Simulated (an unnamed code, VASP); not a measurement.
**ScGa3Te: VASP beside the unnamed code**

Contents of INCAR:

```
PREC = Accurate
ENCUT = 600
EDIFF = 1E-6
ISMEAR = 0
SIGMA = 0.1
LREAL = False
LASPH = True
NELM = 60
ALGO = Normal
ISIF = 3
LWAVE = False
LCHARG = False
GGA = PE
IBRION = 2
NSW = 90
EDIFFG = -0.04
```

File KPOINTS:

```
Automatic mesh
0
Gamma
  4 4 4
```

Contents of POSCAR:

```
ScGa3Te
1.0
    4.8495543300      0.0000000000      0.0000000000
    0.0000000000      4.8495543300      0.0000000000
    0.0000000000      0.0000000000      4.8495543300
Sc Ga Te
1 3 1
Direct
    0.0000000000      0.0000000000      0.0000000000
    0.5000000000      0.5000000000      0.0000000000
    0.5000000000      0.0000000000      0.5000000000
    0.0000000000      0.5000000000      0.5000000000
    0.5000000000      0.5000000000      0.5000000000
```

Input for the unnamed code:

```yaml
crystal:
  lattice:
    - [4.84955433, 0.0, 0.0]
    - [0.0, 4.84955433, 0.0]
    - [0.0, 0.0, 4.84955433]
  atoms:
    - { symbol: Sc, position: [0.0, 0.0, 0.0] }
    - { symbol: Ga, position: [0.5, 0.5, 0.0] }
    - { symbol: Ga, position: [0.5, 0.0, 0.5] }
    - { symbol: Ga, position: [0.0, 0.5, 0.5] }
    - { symbol: Te, position: [0.5, 0.5, 0.5] }
basis:
  ecutwfc: 420
kpoints:
  mp_grid: { grid: [4, 4, 4] }
hamiltonian:
  xc: pbe
scf:
  occupations: { method: gaussian, width: 0.1 }
  lower_state_search: "off"
output:
  forces: true
  stress: true
  eigenvalues: true
relax:
  adjacent_minimum: "off"
  f_tol: 0.04
  max_steps: 70
  cell: { stress_tol: 0.4 }
```

Change from the starting cell: species swapped into the Tb3AlN type (Pm-3m, No. 221).

Alike in both runs: task relaxation of cell and atoms; functional PBE; k mesh 4 × 4 × 4; occupations gaussian, width 0.1 eV; no spin polarisation.

```csv
,VASP,unnamed code
version,VASP 6.6.1,unnamed code
potentials or method,"VASP PAW PBE potentials, release 64 (Sc_sv, Ga_d, Te)","scalar-relativistic, plane waves, PAW"
plane-wave cutoff (eV),600,420
valence electrons in the cell,56,66
```

```tsv
	VASP	unnamed code	unnamed code less VASP
gap on the k mesh at the Fermi level, each at its own relaxed structure (eV)	none	none	-
relaxed volume (Å³/atom)	29.68	29.28	-0.401
relaxed cell length with the largest relative difference (Å)	5.294	5.270	-0.0240
energy change over the relaxation (meV/atom)	-284	-278	+5.3
```

A gap of «none» marks a metal or a gap that the smearing closes. The two sets of potentials don't hold the same shells in valence.

Caveats: the volume moved by over 15 % (VASP). Spin-orbit coupling is left out, which matters for the levels of Te.

How long it took:

|  | VASP | unnamed code |
| --- | --- | --- |
| wall time | not given | 20 s |
| run on | 1 core | 1 thread |
| processor | Intel Xeon Platinum 8259CL (Skylake/Cascade Lake) | Arm Neoverse V1 |
| launch command | `mpirun -np 1 vasp_std > vasp.out` | `dft run input.yaml --threads 1 --pin off --max-ram 2560MiB --backend cpu --events-out ev --progress --plain --runs-dir out` |

Each time is that of a single run on a shared host, so it is rough. The unnamed code's time covers its whole relaxation, of 5 steps. The unnamed code was a development build. These times show the scale of the cost.
